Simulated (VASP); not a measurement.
# Band-edge properties of BaH2, part 7 of 11

Wanted: where the band edges of BaH2 lie, how heavy the carriers are and how strain moves the gap. The cell is generated by rule, not measured, and may not be a known phase.

VASP 6.6.1, plane waves and PAW; the level of theory is named at each step.

So far, least gap on mesh and path (eV): step 3 (bands on a dense mesh, PBEsol) 1.41; step 5 (bands with spin-orbit coupling, PBEsol, spin-orbit coupling) 1.40; step 8 (bands on the mesh of the strain series, PBEsol) 1.41; step 10 (bands of the strained cell, strain hydrostatic -0.5 %, PBEsol) 1.35.

### Step 12. Bands of the strained cell, strain hydrostatic 0.5 %

Level of this step: PBEsol; plane waves and PAW (Ba_sv, H); invented cell (VASP).

Input file INCAR:

```
SYSTEM = BaH2
PREC = Accurate
ENCUT = 400
EDIFF = 1E-06
NELM = 100
ISMEAR = 0
SIGMA = 0.02
LREAL = .FALSE.
ALGO = Normal
GGA = PS
NBANDS = 19
LORBIT = 11
LWAVE = .FALSE.
LCHARG = .FALSE.
KPAR = 4
ISIF = 2
```

Input file POSCAR:

```
BaH2
1.0
    3.9085334380      0.0000000000      0.0000000000
   -1.9542667190      3.3848892480      0.0000000000
    0.0000000000      0.0000000000      6.1058071500
Ba H
1 2
Direct
    0.0000000000      0.0000000000      0.0000000000
    0.3333333330      0.6666666670      0.1901202493
    0.6666666670      0.3333333330      0.8098797507
```

Input file KPOINTS:

```
Automatic mesh
0
Gamma
8 8 6
0 0 0
```

Input file KPOINTS_OPT:

```
Line mode
16
Line-mode
Reciprocal
  0.00000000   0.00000000   0.00000000 GAMMA
  0.50000000   0.00000000   0.00000000 M

  0.50000000   0.00000000   0.00000000 M
  0.33333333   0.33333333   0.00000000 K

  0.33333333   0.33333333   0.00000000 K
  0.00000000   0.00000000   0.00000000 GAMMA

  0.00000000   0.00000000   0.00000000 GAMMA
  0.00000000   0.00000000   0.50000000 A

  0.00000000   0.00000000   0.50000000 A
  0.50000000   0.00000000   0.50000000 L

  0.50000000   0.00000000   0.50000000 L
  0.33333333   0.33333333   0.50000000 H

  0.33333333   0.33333333   0.50000000 H
  0.00000000   0.00000000   0.50000000 A

  0.50000000   0.00000000   0.50000000 L
  0.50000000   0.00000000   0.00000000 M

  0.33333333   0.33333333   0.00000000 K
  0.33333333   0.33333333   0.50000000 H
```

The projector-augmented-wave data sets are Ba_sv and H (PBE family, release 64).

Launch:

```console
mpirun -np 4 vasp_std
```

The log of the run:

```text
[... set-up lines as in an earlier step ...]
 entering main loop
       N       E                     dE             d eps       ncg     rms          rms(c)
DAV:   1     0.474580930867E+02    0.47458E+02   -0.39470E+03  1900   0.418E+02
DAV:   2    -0.767866778703E+01   -0.55137E+02   -0.51952E+02  2533   0.105E+02
DAV:   3    -0.104215634509E+02   -0.27429E+01   -0.27260E+01  2492   0.216E+01
DAV:   4    -0.104796659490E+02   -0.58102E-01   -0.58068E-01  2434   0.278E+00
[...]
DAV:  11    -0.914559467435E+01   -0.49569E-03   -0.44239E-04  2260   0.706E-02    0.372E-02
DAV:  12    -0.914561229453E+01   -0.17620E-04   -0.16462E-04  2114   0.431E-02    0.320E-03
DAV:  13    -0.914561295429E+01   -0.65976E-06   -0.44983E-06  2226   0.808E-03
   1 F= -.91456130E+01 E0= -.91456130E+01  d E =-.177842E-41
 Start KPOINTS_OPT (optional k-point list driver)
k-point batch [1-50\144]
       N       E                     dE             ncg
DAV:   1    -0.436325765495E+04   -0.15449E+05     1900
DAV:   2    -0.703088994170E+04   -0.26676E+04     2621
DAV:   3    -0.716576638055E+04   -0.13488E+03     2459
DAV:   4    -0.716817971970E+04   -0.24133E+01     2447
DAV:   5    -0.716822257168E+04   -0.42852E-01     2305
DAV:   6    -0.716822357900E+04   -0.10073E-02     2410
DAV:   7    -0.716822360464E+04   -0.25642E-04     1977
DAV:   8    -0.716822360527E+04   -0.63085E-06     1428
[...]
k-point batch [101-144\144]
       N       E                     dE             ncg
DAV:   1    -0.175946476223E+04   -0.17933E+05     1672
DAV:   2    -0.403302755211E+04   -0.22736E+04     2268
DAV:   3    -0.414289400216E+04   -0.10987E+03     2134
DAV:   4    -0.414502300661E+04   -0.21290E+01     2106
DAV:   5    -0.414509185571E+04   -0.68849E-01     1996
DAV:   6    -0.414509389779E+04   -0.20421E-02     2068
DAV:   7    -0.414509395704E+04   -0.59251E-04     1827
DAV:   8    -0.414509395858E+04   -0.15412E-05     1399
DAV:   9    -0.414509395867E+04   -0.90630E-07     1055
```

Elapsed: 49 s, on 4 MPI ranks of AMD EPYC 7R43, shared host; peak memory 0.79 GiB.

From OUTCAR (step 12):

```text
  Total        2.9324161      2.9324161     -0.2168707      0.0000000     -0.0000000      0.0000000
  in kB       58.1613930     58.1613930     -4.3014021      0.0000000     -0.0000000      0.0000000
  external PRESSURE =      37.3404613 kB  Pullay stress =       0.0000000 kB

 POSITION                                       TOTAL-FORCE (eV/Angst)
 -----------------------------------------------------------------------------------
      0.00000      0.00000      0.00000         0.000000      0.000000      0.000000
     -0.00000      2.25659      1.16084        -0.000000      0.000000      0.002860
      1.95427      1.12830      4.94497         0.000000     -0.000000     -0.002860
 -----------------------------------------------------------------------------------
    total drift:                                0.000000      0.000000     -0.000000

  FREE ENERGIE OF THE ION-ELECTRON SYSTEM (eV)
  ---------------------------------------------------
  free  energy   TOTEN  =        -9.1456129543 eV

  energy  without entropy=       -9.1456129543  energy(sigma->0) =       -9.14561295

[... 2 parts as in an earlier step ...]

[... 1 further part left out ...]
[key lines of the parts left out:]
E-fermi :  -0.7772
```

The run ends at a pressure of 3.73 GPa, with forces up to 0.0029 eV/Å.

### Step 13. Strained cell, atoms relaxed, strain along x -0.5 %

Edit INCAR of step 12 so:

```diff
@@ -10,3 +10,3 @@
 GGA = PS
-NBANDS = 19
+NBANDS = 12
 LORBIT = 11
@@ -15,2 +15,5 @@
 KPAR = 4
+IBRION = 2
+NSW = 30
 ISIF = 2
+EDIFFG = -0.003
```

Input file POSCAR:

```
BaH2
1.0
    3.8696425580      0.0000000000      0.0000000000
   -1.9348212790      3.3680490030      0.0000000000
    0.0000000000      0.0000000000      6.0754300000
Ba H
1 2
Direct
    0.0000000000      0.0000000000      0.0000000000
    0.3333333330      0.6666666670      0.1933749905
    0.6666666670      0.3333333330      0.8066250095
```

KPOINTS is that of step 12.

Launch:

```console
mpirun -np 4 vasp_std
```

The log of the run:

```text
[... set-up lines as in an earlier step ...]
 entering main loop
       N       E                     dE             d eps       ncg     rms          rms(c)
DAV:   1     0.543932971622E+02    0.54393E+02   -0.42315E+03  2736   0.659E+02
DAV:   2    -0.677169542778E+01   -0.61165E+02   -0.57721E+02  3524   0.137E+02
DAV:   3    -0.103237109965E+02   -0.35520E+01   -0.35342E+01  3644   0.366E+01
DAV:   4    -0.104256714892E+02   -0.10196E+00   -0.10192E+00  3748   0.562E+00
[...]
DAV:  12    -0.909910083287E+01   -0.28959E-04   -0.15976E-04  3376   0.547E-02    0.347E-03
DAV:  13    -0.909910643704E+01   -0.56042E-05   -0.13513E-05  3156   0.170E-02    0.579E-03
DAV:  14    -0.909910695836E+01   -0.52133E-06   -0.11633E-06  3580   0.633E-03
   1 F= -.90991070E+01 E0= -.90991070E+01  d E =-.909911E+01
[... from here on, the cycles between the ionic steps are left out ...]
   2 F= -.90991524E+01 E0= -.90991524E+01  d E =-.454468E-04
   3 F= -.90992482E+01 E0= -.90992482E+01  d E =-.141211E-03
   4 F= -.90992585E+01 E0= -.90992585E+01  d E =-.151494E-03
   5 F= -.90992841E+01 E0= -.90992841E+01  d E =-.177095E-03
   6 F= -.90992861E+01 E0= -.90992861E+01  d E =-.204910E-05
[...]
trial-energy change:   -0.000002  1 .order   -0.000002   -0.000002   -0.000002
 step:   9.0118(harm= 13.9936)  dis= 0.00124  next Energy=    -9.099291 (dE=-0.723E-05)
 reached required accuracy - stopping structural energy minimisation
```

Run time: 49 s. Hardware: 4 MPI ranks; peak memory 0.76 GiB.

OUTCAR, selected parts (step 13):

```text
  Total        3.1580029      3.1347437     -0.2388877      0.0000000      0.0017239      0.0000000
  in kB       63.8994084     63.4287777     -4.8336829      0.0000000      0.0348821      0.0000000
  external PRESSURE =      40.8315011 kB  Pullay stress =       0.0000000 kB

 POSITION                                       TOTAL-FORCE (eV/Angst)
 -----------------------------------------------------------------------------------
      0.00000      0.00000      0.00000         0.000000      0.000000      0.000000
     -0.00000      2.23936      1.18003         0.000000      0.001588      0.002222
      1.93482      1.12869      4.89540         0.000000     -0.001588     -0.002222
 -----------------------------------------------------------------------------------
    total drift:                               -0.000000     -0.000000      0.000000

  FREE ENERGIE OF THE ION-ELECTRON SYSTEM (eV)
  ---------------------------------------------------
  free  energy   TOTEN  =        -9.0992861027 eV

  energy  without entropy=       -9.0992861027  energy(sigma->0) =       -9.09928610

[... 1 part as in an earlier step ...]

[... 3 further parts left out ...]
[key lines of the parts left out:]
E-fermi :  -0.7008
```

The run keeps the 4 symmetry operations of its start, so it cannot find a distortion of lower symmetry.

Step by step:

```
step  energy less that of the first step (eV)  largest force (eV/Å)
   1                                   0.0000                0.0225
   2                                   0.0000                0.0196
   3                                  -0.0001                0.0103
   4                                  -0.0002                0.0096
   5                                  -0.0002                0.0033
   6                                  -0.0002                0.0027
```

The relaxed structure:

```cif
data_structure
_symmetry_space_group_name_H-M 'P 1'
_symmetry_Int_Tables_number 1
_cell_length_a 3.8696
_cell_length_b 3.8842
_cell_length_c 6.0754
_cell_angle_alpha 90.000
_cell_angle_beta 90.000
_cell_angle_gamma 119.876
_cell_volume 79.18
loop_
_atom_site_label
_atom_site_type_symbol
_atom_site_fract_x
_atom_site_fract_y
_atom_site_fract_z
_atom_site_occupancy
Ba1 Ba 0.00000 0.00000 0.00000 1
H2 H 0.33244 0.66488 0.19423 1
H3 H 0.66756 0.33512 0.80577 1
```

From the first step to the last the energy fell by 0.000 eV, and the largest move was 0.008 Å (H3 and 1 other atom alike).

### Step 14. Bands of the strained cell, strain along x -0.5 %

Edit INCAR of step 13 so:

```diff
@@ -10,3 +10,3 @@
 GGA = PS
-NBANDS = 12
+NBANDS = 19
 LORBIT = 11
@@ -15,5 +15,2 @@
 KPAR = 4
-IBRION = 2
-NSW = 30
 ISIF = 2
-EDIFFG = -0.003
```

Input file POSCAR:

```
BaH2
1.0
    3.8696425580      0.0000000000      0.0000000000
   -1.9348212790      3.3680490030      0.0000000000
    0.0000000000      0.0000000000      6.0754300000
Ba H
1 2
Direct
    0.0000000000      0.0000000000      0.0000000000
    0.3324413398      0.6648826806      0.1942305834
    0.6675586602      0.3351173194      0.8057694166
```

KPOINTS is that of step 13.

Input file KPOINTS_OPT:

```
Line mode
16
Line-mode
Reciprocal
  0.00000000   0.00000000   0.00000000 GAMMA
 -0.66500417   0.33250208   0.00000000 X

 -0.66500417   0.33250208   0.00000000 X
 -0.50000000   0.00000000   0.00000000 S

 -0.50000000   0.00000000   0.00000000 S
 -0.50000000   0.00000000   0.50000000 R

 -0.50000000   0.00000000   0.50000000 R
 -0.66500417   0.33250208   0.50000000 A

 -0.66500417   0.33250208   0.50000000 A
  0.00000000   0.00000000   0.50000000 Z

  0.00000000   0.00000000   0.50000000 Z
  0.00000000   0.00000000   0.00000000 GAMMA

  0.00000000   0.00000000   0.00000000 GAMMA
  0.00000000  -0.50000000   0.00000000 Y

  0.00000000  -0.50000000   0.00000000 Y
 -0.33499583  -0.33250208   0.00000000 X1

 -0.33499583  -0.33250208   0.00000000 X1
 -0.33499583  -0.33250208   0.50000000 A1

 -0.33499583  -0.33250208   0.50000000 A1
  0.00000000  -0.50000000   0.50000000 T

  0.00000000  -0.50000000   0.50000000 T
  0.00000000  -0.50000000   0.00000000 Y

  0.00000000   0.00000000   0.50000000 Z
  0.00000000  -0.50000000   0.50000000 T
```

Launch:

```console
mpirun -np 4 vasp_std
```

The log of the run:

```text
[... set-up lines as in an earlier step ...]
 entering main loop
       N       E                     dE             d eps       ncg     rms          rms(c)
DAV:   1     0.459504356445E+02    0.45950E+02   -0.39552E+03  4340   0.416E+02
DAV:   2    -0.778091057314E+01   -0.53731E+02   -0.50297E+02  5802   0.104E+02
DAV:   3    -0.103679911458E+02   -0.25871E+01   -0.25720E+01  5578   0.210E+01
DAV:   4    -0.104183589161E+02   -0.50368E-01   -0.50333E-01  5643   0.269E+00
[...]
DAV:  11    -0.909927416632E+01   -0.43850E-03   -0.40090E-04  5154   0.678E-02    0.367E-02
DAV:  12    -0.909928427610E+01   -0.10110E-04   -0.14610E-04  4852   0.411E-02    0.304E-03
DAV:  13    -0.909928503625E+01   -0.76015E-06   -0.41203E-06  5184   0.789E-03
   1 F= -.90992850E+01 E0= -.90992850E+01  d E =-.387556E-21
 Start KPOINTS_OPT (optional k-point list driver)
k-point batch [1-114\192]
       N       E                     dE             ncg
DAV:   1    -0.996887858405E+04   -0.38466E+05     4340
DAV:   2    -0.159845439385E+05   -0.60157E+04     5847
DAV:   3    -0.162782980815E+05   -0.29375E+03     5573
DAV:   4    -0.162843083180E+05   -0.60102E+01     5457
DAV:   5    -0.162844607943E+05   -0.15248E+00     5189
DAV:   6    -0.162844652387E+05   -0.44444E-02     5374
DAV:   7    -0.162844653587E+05   -0.11995E-03     4641
DAV:   8    -0.162844653617E+05   -0.30513E-05     3478
DAV:   9    -0.162844653619E+05   -0.17748E-06     2832
k-point batch [115-192\192]
       N       E                     dE             ncg
DAV:   1    -0.300017796794E+04   -0.32402E+05     2964
DAV:   2    -0.694071621264E+04   -0.39405E+04     4087
DAV:   3    -0.712545619348E+04   -0.18474E+03     3787
DAV:   4    -0.712901676779E+04   -0.35606E+01     3816
DAV:   5    -0.712909556925E+04   -0.78801E-01     3596
DAV:   6    -0.712909773886E+04   -0.21696E-02     3782
DAV:   7    -0.712909780091E+04   -0.62051E-04     3192
DAV:   8    -0.712909780257E+04   -0.16671E-05     2407
DAV:   9    -0.712909780268E+04   -0.10816E-06     1968
```

It took 77 s on 4 MPI ranks; peak memory 1.1 GiB; 5.1 min of CPU time.

OUTCAR, selected parts (step 14):

```text
  Total        3.1594272      3.1346311     -0.2325930      0.0000000      0.0013477      0.0000000
  in kB       63.9282271     63.4264991     -4.7063149      0.0000000      0.0272698      0.0000000
  external PRESSURE =      40.8828037 kB  Pullay stress =       0.0000000 kB

 POSITION                                       TOTAL-FORCE (eV/Angst)
 -----------------------------------------------------------------------------------
      0.00000      0.00000      0.00000         0.000000      0.000000      0.000000
     -0.00000      2.23936      1.18003         0.000000      0.001457      0.001537
      1.93482      1.12869      4.89540        -0.000000     -0.001457     -0.001537
 -----------------------------------------------------------------------------------
    total drift:                               -0.000000      0.000000      0.000000

  FREE ENERGIE OF THE ION-ELECTRON SYSTEM (eV)
  ---------------------------------------------------
  free  energy   TOTEN  =        -9.0992850362 eV

  energy  without entropy=       -9.0992850362  energy(sigma->0) =       -9.09928504

[... 1 part as in an earlier step ...]

[... 2 further parts left out ...]
[key lines of the parts left out:]
E-fermi :  -0.7590
```

The run ends at a pressure of 4.09 GPa, with forces up to 0.0021 eV/Å.

### Step 15. Strained cell, atoms relaxed, strain along x 0.5 %

Edit INCAR of step 14 so:

```diff
@@ -10,3 +10,3 @@
 GGA = PS
-NBANDS = 19
+NBANDS = 12
 LORBIT = 11
@@ -15,2 +15,5 @@
 KPAR = 4
+IBRION = 2
+NSW = 30
 ISIF = 2
+EDIFFG = -0.003
```

Input file POSCAR:

```
BaH2
1.0
    3.9085334380      0.0000000000      0.0000000000
   -1.9542667190      3.3680490030      0.0000000000
    0.0000000000      0.0000000000      6.0754300000
Ba H
1 2
Direct
    0.0000000000      0.0000000000      0.0000000000
    0.3333333330      0.6666666670      0.1933749905
    0.6666666670      0.3333333330      0.8066250095
```

KPOINTS is that of step 14.

Launch:

```console
mpirun -np 4 vasp_std
```

The log of the run:

```text
[... set-up lines as in an earlier step ...]
 entering main loop
       N       E                     dE             d eps       ncg     rms          rms(c)
DAV:   1     0.539794728144E+02    0.53979E+02   -0.42491E+03  2736   0.661E+02
DAV:   2    -0.689149715749E+01   -0.60871E+02   -0.57825E+02  3536   0.137E+02
DAV:   3    -0.103450392440E+02   -0.34535E+01   -0.34356E+01  3684   0.362E+01
DAV:   4    -0.104434185388E+02   -0.98379E-01   -0.98340E-01  3772   0.543E+00
[...]
DAV:  12    -0.913080092835E+01   -0.28411E-04   -0.16010E-04  3384   0.549E-02    0.359E-03
DAV:  13    -0.913080659483E+01   -0.56665E-05   -0.14120E-05  3184   0.172E-02    0.610E-03
DAV:  14    -0.913080711376E+01   -0.51893E-06   -0.12295E-06  3588   0.649E-03
   1 F= -.91308071E+01 E0= -.91308071E+01  d E =-.913081E+01
[... from here on, the cycles between the ionic steps are left out ...]
   2 F= -.91308508E+01 E0= -.91308508E+01  d E =-.437114E-04
   3 F= -.91309445E+01 E0= -.91309445E+01  d E =-.137403E-03
   4 F= -.91309638E+01 E0= -.91309638E+01  d E =-.156644E-03
   5 F= -.91309831E+01 E0= -.91309831E+01  d E =-.176004E-03
   6 F= -.91309854E+01 E0= -.91309854E+01  d E =-.232484E-05
[...]
trial-energy change:   -0.000002  1 .order   -0.000002   -0.000002   -0.000002
 step:   9.2019(harm= 14.3694)  dis= 0.00129  next Energy=    -9.130991 (dE=-0.777E-05)
 reached required accuracy - stopping structural energy minimisation
```

The job ended after 83 s (4 MPI ranks; peak memory 0.76 GiB).

Parts of OUTCAR (step 15):

```text
  Total        2.9772690      3.0026741     -0.2360606      0.0000000     -0.0017929      0.0000000
  in kB       59.6429901     60.1519251     -4.7289517      0.0000000     -0.0359174      0.0000000
  external PRESSURE =      38.3553212 kB  Pullay stress =       0.0000000 kB

 POSITION                                       TOTAL-FORCE (eV/Angst)
 -----------------------------------------------------------------------------------
      0.00000      0.00000      0.00000         0.000000      0.000000      0.000000
     -0.00000      2.25134      1.16947         0.000000     -0.001641     -0.002263
      1.95427      1.11670      4.90596        -0.000000      0.001641      0.002263
 -----------------------------------------------------------------------------------
    total drift:                                0.000000      0.000000      0.000000

  FREE ENERGIE OF THE ION-ELECTRON SYSTEM (eV)
  ---------------------------------------------------
  free  energy   TOTEN  =        -9.1309854422 eV

  energy  without entropy=       -9.1309854422  energy(sigma->0) =       -9.13098544

[... 2 parts as in an earlier step ...]

[... 2 further parts left out ...]
[key lines of the parts left out:]
E-fermi :  -0.7345
```

Relaxation path:

```csv
step,energy less that of the first step (eV),largest force (eV/Å)
1,0.0000,0.0220
2,0.0000,0.0193
3,-0.0001,0.0105
4,-0.0002,0.0086
5,-0.0002,0.0033
6,-0.0002,0.0028
```

The relaxed structure:

```cif
data_structure
_symmetry_space_group_name_H-M 'P 1'
_symmetry_Int_Tables_number 1
_cell_length_a 3.9085
_cell_length_b 3.8940
_cell_length_c 6.0754
_cell_angle_alpha 90.000
_cell_angle_beta 90.000
_cell_angle_gamma 120.124
_cell_volume 79.98
loop_
_atom_site_label
_atom_site_type_symbol
_atom_site_fract_x
_atom_site_fract_y
_atom_site_fract_z
_atom_site_occupancy
Ba1 Ba 0.00000 0.00000 0.00000 1
H2 H 0.33422 0.66844 0.19249 1
H3 H 0.66578 0.33156 0.80751 1
```

First to last step the energy falls by 0.000 eV; the largest move, 0.008 Å, is that of H2 and 1 other atom alike.

[end of part 7 of 11]

[Lines on the potential files, build, host, timing and source positions are cut from VASP's logs without a mark.]

[Logs are printed without paths, hosts, clocks, repeated set-up lines and the standing remarks that a program may print on its own settings, such as how far it seeks lower states.]

[Hosts, paths, dates, database ids (printed as entryN), source tags and the programs' standing remarks are cut or masked in the printed files.]

[In band tables of VASP the shares of atoms and orbitals are scaled to a sum of 1 inside the atoms' spheres.]
